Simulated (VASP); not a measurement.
A run of VASP 6.6.1 is set up as follows.

The input INCAR:

```
ALGO = Normal
EDIFF = 1E-6
ENCUT = 520
GGA = PE
ISIF = 2
ISMEAR = 0
LASPH = True
LCHARG = True
LELF = True
LREAL = False
LVHAR = True
LWAVE = False
NBANDS = 19
NELM = 60
PREC = Accurate
SIGMA = 0.05
```

KPOINTS

```
k-points
0
Gamma
  4 4 4
```

File POSCAR:

```
RaBr2
1.0
    5.0298706133      0.0000000000      0.0000000000
   -2.5149353067      4.3559957289      0.0000000000
    0.0000000000      0.0000000000      8.1142252347
Ra Br
1 2
Direct
    0.0000000000      0.0000000000      0.0000000000
    0.3333333333      0.6666666667      0.2520000000
    0.6666666667      0.3333333333      0.7480000000
```

Potentials or basis: VASP PAW PBE potentials, release 64 (Ra_sv, Br).

Run with:

```sh
$ cat potpaw_PBE.64/Ra_sv/POTCAR potpaw_PBE.64/Br/POTCAR > POTCAR
$ mpirun -np 1 vasp_std > vasp.out
```

**Question.** Predict the band gap on the k mesh.

**Answer.** 3.89 eV, direct.

**Question.** Estimate the pressure.

**Answer.** -2.2 GPa.

**Question.** Predict the largest force.

**Answer.** 0.913 eV/Å.

Stress tensor (GPa, compression positive):
```
-1.53  0.00  0.00
 0.00 -1.53  0.00
 0.00  0.00 -3.43
```

Caveat: spin-orbit coupling is left out, which moves the levels of the heavy elements; this functional lacks dispersion, which binds the layers, so the pressure and a relaxed spacing across them are unreliable. A k mesh can miss the band edges.

The PBE single point behind this (3 atoms in its input) took 30 s of wall time on one MPI rank of Intel Xeon 6975P-C (Granite Rapids). The host was shared, so the time is rough.
